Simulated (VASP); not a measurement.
Calculation: LDA (Ceperley-Alder, Perdew-Zunger), VASP's LDA PAW potentials (set 64) (plane waves; VASP 6.6.1).

VASP input:

POSCAR:
```
Zr2Si
1
   -3.2637100000     3.2637100000     2.6204030000
    3.2637100000    -3.2637100000     2.6204030000
    3.2637100000     3.2637100000    -2.6204030000
Zr Si
4 2
Direct
  0.1579900000   0.6579900000   0.8159800000
  0.8420100000   0.3420100000   0.1840200000
  0.6579900000   0.8420100000   0.5000000000
  0.3420100000   0.1579900000   0.5000000000
  0.7500000000   0.7500000000   0.0000000000
  0.2500000000   0.2500000000   0.0000000000
```

KPOINTS:
```
Automatic mesh
0
Gamma
6 6 6
0 0 0
```

### INCAR
```
ALGO = Normal
EDIFF = 1E-6
ENCUT = 300
ISIF = 2
ISMEAR = 0
LASPH = T
LCHARG = F
LMAXMIX = 4
LREAL = F
LWAVE = F
NELM = 100
PREC = Accurate
SIGMA = 0.136
SYSTEM = Zr2Si
```

POTCAR, in this order: Zr_sv Si (LDA.64 set). Program: vasp_std.

At this cut-off the stress carries a Pulay error, which pulls relaxed volumes low.

Question: Predict the energy per atom (σ→0), pressure, largest force, band gap (on the k-mesh).

Answer: 
energy per atom (σ→0): -9.018 eV/atom
band gap (on the k-mesh): none (metal, semimetal or under 0.01 eV)
pressure: -1.47 GPa
largest force: 0.085 eV/Å

OSZICAR:
```
...
DAV:   7    -0.541430267077E+02    0.21554E+00   -0.18533E+00  3091   0.585E+00    0.276E+00
DAV:   8    -0.541219346690E+02    0.21092E-01   -0.20924E-01  2520   0.188E+00    0.992E-01
DAV:   9    -0.541202548127E+02    0.16799E-02   -0.25453E-02  2473   0.713E-01    0.327E-01
DAV:  10    -0.541199465843E+02    0.30823E-03   -0.51121E-03  2660   0.422E-01    0.537E-02
DAV:  11    -0.541199502366E+02   -0.36524E-05   -0.15883E-04  2646   0.669E-02    0.338E-02
DAV:  12    -0.541199476303E+02    0.26063E-05   -0.17669E-05  2370   0.223E-02    0.780E-03
DAV:  13    -0.541199475343E+02    0.96053E-07   -0.22387E-06  1818   0.826E-03
   1 F= -.54119948E+02 E0= -.54109404E+02  d E =-.210868E-01
```

The structure comes from a computed database's Zr2Si entry (I4/mcm); how it stands against other phases isn't given here. The cell was rescaled from that entry's and not relaxed at this level, so the pressure belongs to this rescaled cell.
